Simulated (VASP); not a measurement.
Consider the following.

```
CELL_PARAMETERS angstrom
      7.65394     0.00000     0.00000
      0.00000     8.11254     0.00000
      0.00000     0.00000    24.67401
ATOMIC_POSITIONS crystal
  Ag 0.00000 0.91667 0.64237
  Ag 0.50000 0.58333 0.64237
  Ag 0.00000 0.41667 0.54746
  Ag 0.50000 0.08333 0.54746
  Ag 0.00000 0.91667 0.45254
  Ag 0.50000 0.58333 0.45254
  Ag 0.00000 0.41667 0.35763
  Ag 0.50000 0.08333 0.35763
  I  0.37500 0.91667 0.64237
  I  0.87500 0.58333 0.64237
  I  0.37500 0.41667 0.54746
  I  0.87500 0.08333 0.54746
  I  0.37500 0.91667 0.45254
  I  0.87500 0.58333 0.45254
  I  0.37500 0.41667 0.35763
  I  0.87500 0.08333 0.35763
```

Computed with PBE GGA, VASP's PBE PAW potentials (set 64) (plane waves; VASP). Run with PREC = Normal, EDIFF = 1E-5, 400 eV cut-off, 3×3×1 Γ-centred mesh, Gaussian smearing of 0.050 eV, potentials Ag I.

**Question.** The ions are relaxed. What does this cell relax into?

**Answer.** 
```
CELL_PARAMETERS angstrom
      7.65394     0.00000     0.00000
      0.00000     8.11254     0.00000
      0.00000     0.00000    24.67401
ATOMIC_POSITIONS crystal
  Ag 0.02908 0.86012 0.61458
  Ag 0.52908 0.63988 0.61458
  Ag 0.98922 0.42955 0.55116
  Ag 0.48922 0.07045 0.55116
  Ag 0.98922 0.92955 0.44884
  Ag 0.48922 0.57045 0.44884
  Ag 0.02908 0.36012 0.38542
  Ag 0.52908 0.13988 0.38542
  I  0.36653 0.92631 0.64804
  I  0.86653 0.57369 0.64804
  I  0.36517 0.41154 0.54624
  I  0.86517 0.08846 0.54624
  I  0.36517 0.91154 0.45376
  I  0.86517 0.58846 0.45376
  I  0.36653 0.42631 0.35196
  I  0.86653 0.07369 0.35196
```

**Question.** How much energy does the relaxation gain?

**Answer.** The energy (σ→0) changes by -64.5 meV/atom, in 18 ionic steps.

```json
[
 {"step": "1", "E(σ→0) (eV)": "-36.7798", "max force (eV/Å)": "0.592", "pressure (GPa)": "-0.30", "volume (Å³)": "1532.08"},
 {"step": "2", "E(σ→0) (eV)": "-36.8690", "max force (eV/Å)": "0.552", "pressure (GPa)": "-0.29", "volume (Å³)": "1532.08"},
 {"step": "3", "E(σ→0) (eV)": "-37.0796", "max force (eV/Å)": "0.431", "pressure (GPa)": "-0.22", "volume (Å³)": "1532.08"},
 {"step": "4", "E(σ→0) (eV)": "-37.2518", "max force (eV/Å)": "0.409", "pressure (GPa)": "-0.05", "volume (Å³)": "1532.08"},
 {"step": "5", "E(σ→0) (eV)": "-37.3904", "max force (eV/Å)": "0.321", "pressure (GPa)": "-0.08", "volume (Å³)": "1532.08"},
 {"step": "6", "E(σ→0) (eV)": "-37.6182", "max force (eV/Å)": "0.335", "pressure (GPa)": "-0.17", "volume (Å³)": "1532.08"},
 {"step": "7", "E(σ→0) (eV)": "-37.6288", "max force (eV/Å)": "0.384", "pressure (GPa)": "-0.19", "volume (Å³)": "1532.08"},
 {"step": "8", "E(σ→0) (eV)": "-37.7300", "max force (eV/Å)": "0.192", "pressure (GPa)": "-0.28", "volume (Å³)": "1532.08"},
 {"step": "9", "E(σ→0) (eV)": "-37.7410", "max force (eV/Å)": "0.218", "pressure (GPa)": "-0.32", "volume (Å³)": "1532.08"},
 {"step": "10", "E(σ→0) (eV)": "-37.7742", "max force (eV/Å)": "0.132", "pressure (GPa)": "-0.26", "volume (Å³)": "1532.08"},
 {"step": "11", "E(σ→0) (eV)": "-37.7873", "max force (eV/Å)": "0.073", "pressure (GPa)": "-0.20", "volume (Å³)": "1532.08"},
 {"step": "12", "E(σ→0) (eV)": "-37.7928", "max force (eV/Å)": "0.054", "pressure (GPa)": "-0.18", "volume (Å³)": "1532.08"},
 {"step": "13", "E(σ→0) (eV)": "-37.7952", "max force (eV/Å)": "0.069", "pressure (GPa)": "-0.14", "volume (Å³)": "1532.08"},
 {"step": "14", "E(σ→0) (eV)": "-37.7989", "max force (eV/Å)": "0.061", "pressure (GPa)": "-0.13", "volume (Å³)": "1532.08"},
 {"step": "15", "E(σ→0) (eV)": "-37.8060", "max force (eV/Å)": "0.054", "pressure (GPa)": "-0.10", "volume (Å³)": "1532.08"},
 {"step": "16", "E(σ→0) (eV)": "-37.8027", "max force (eV/Å)": "0.109", "pressure (GPa)": "-0.03", "volume (Å³)": "1532.08"},
 {"step": "17", "E(σ→0) (eV)": "-37.8075", "max force (eV/Å)": "0.075", "pressure (GPa)": "-0.08", "volume (Å³)": "1532.08"},
 {"step": "18", "E(σ→0) (eV)": "-37.8110", "max force (eV/Å)": "0.026", "pressure (GPa)": "-0.07", "volume (Å³)": "1532.08"}
]
```

The cell is a thin slab with vacuum, built from AgI (wurtzite): (110) face.
